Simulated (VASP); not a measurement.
All values below come from PBE0 hybrid, VASP's PBE PAW potentials (set 64) (plane waves; VASP).

VASP input:

### POSCAR
```
CdI2
1
    4.1833600000     0.0000000000     0.0000000000
   -2.0916800000     3.6228960000     0.0000000000
    0.0000000000     0.0000000000    28.4084220000
Cd I
4 8
Direct
  0.0000000000   0.0000000000   0.0000000000
  0.6666670000   0.3333330000   0.7499500000
  0.3333330000   0.6666670000   0.2500500000
  0.0000000000   0.0000000000   0.5000000000
  0.0000000000   0.0000000000   0.3091700000
  0.0000000000   0.0000000000   0.6908300000
  0.6666670000   0.3333330000   0.4411000000
  0.3333330000   0.6666670000   0.5589000000
  0.3333330000   0.6666670000   0.8091300000
  0.6666670000   0.3333330000   0.1908700000
  0.6666670000   0.3333330000   0.9411000000
  0.3333330000   0.6666670000   0.0589000000
```

INCAR:
```
LHFCALC = .TRUE.
PREC = Accurate
SYSTEM = CdI2
ISYM = 3
EDIFF = 1E-6   # SCF stop (eV)
LMAXMIX = 4   # l cut-off of mixed one-centre charges
LASPH = .TRUE.
LCHARG = .FALSE.
LREAL = .FALSE.
AEXX = 0.25
HFRCUT = -1
GGA = PE   # PBE
SIGMA = 0.01
ALGO = Normal   # blocked Davidson
ENCUT = 300
PRECFOCK = Fast
ISMEAR = 0   # Gaussian
NELM = 100   # most electronic steps
LWAVE = .FALSE.
ISIF = 2   # forces and stress, cell fixed
```

**KPOINTS**
```
Automatic
0
gamma
  4 4 1
0 0 0
```

POTCAR, in this order: Cd I (PBE.64 set). Program: vasp_std.

At this cut-off the stress carries a Pulay error, which pulls relaxed volumes low.

**Question.** What does the run give for the energy per atom (σ→0), pressure?

**Answer.** 
- energy per atom (σ→0): -2563 meV/atom
- pressure: 2.65 GPa

OSZICAR:
```
...
DAV:  10    -0.307588256142E+02    0.61295E-02   -0.56199E-03   520   0.278E-01    0.217E+00
DAV:  11    -0.307571908085E+02    0.16348E-02   -0.24439E-03   544   0.160E-01    0.119E+00
DAV:  12    -0.307567497289E+02    0.44108E-03   -0.54423E-04   528   0.823E-02    0.676E-01
DAV:  13    -0.307566087815E+02    0.14095E-03   -0.12583E-04   550   0.486E-02    0.392E-01
DAV:  14    -0.307565680799E+02    0.40702E-04   -0.38722E-05   528   0.300E-02    0.229E-01
DAV:  15    -0.307565589426E+02    0.91373E-05   -0.13480E-05   542   0.183E-02    0.133E-01
DAV:  16    -0.307565579889E+02    0.95369E-06   -0.43846E-06   464   0.108E-02
   1 F= -.30756558E+02 E0= -.30756558E+02  d E =-.239032E-43
```

The structure comes from a computed database's CdI2 entry with its cell rescaled, so the pressure isn't that of the entry's own cell; how it stands against other phases isn't given here. The cell was not relaxed at this level. The k-mesh is coarse (spacing up to 0.43 per Å, 2π included), so the numbers may not be converged in it. The run is one of a series of settings (KPOINTS 4×4×1 Γ-centred mesh against the base run), some of them coarse on purpose.
